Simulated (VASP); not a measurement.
AlN (zinc blende): the cohesive energy from VASP (plane waves, PAW) at several levels of theory. Atoms are spin-polarised in a large box without symmetry, with the spin fixed by Hund's rule, and may not be in the lowest state of each functional; no zero-point energy is added.

| level | cohesive energy (eV/atom) |
|---|---|
| LDA | 6.66 |
| PBE | 5.71 |
| PBEsol | 6.07 |
| revPBE | 5.35 |
| TPSS | 5.65 |
| SCAN | 5.82 |

The cell of the LDA run:

```cif
data_AlN
_chemical_formula_sum 'Al1 N1'
_space_group_name_H-M_alt 'P 1'
_space_group_IT_number 1
_cell_length_a 3.07399
_cell_length_b 3.07399
_cell_length_c 3.07399
_cell_angle_alpha 60.000
_cell_angle_beta 60.000
_cell_angle_gamma 60.000
loop_
_space_group_symop_operation_xyz
  'x, y, z'
loop_
_atom_site_label
_atom_site_type_symbol
_atom_site_fract_x
_atom_site_fract_y
_atom_site_fract_z
_atom_site_occupancy
Al1 Al 0.00000 0.00000 0.00000 1
N1 N 0.25000 0.25000 0.25000 1
```

Only levels that ran to the end are used. Left out are those held back, those with too coarse a band path, GW runs whose mesh misses a band edge, hybrids' fits of cells that aren't cubic and levels without matching references; a question may draw on a part of the rest.
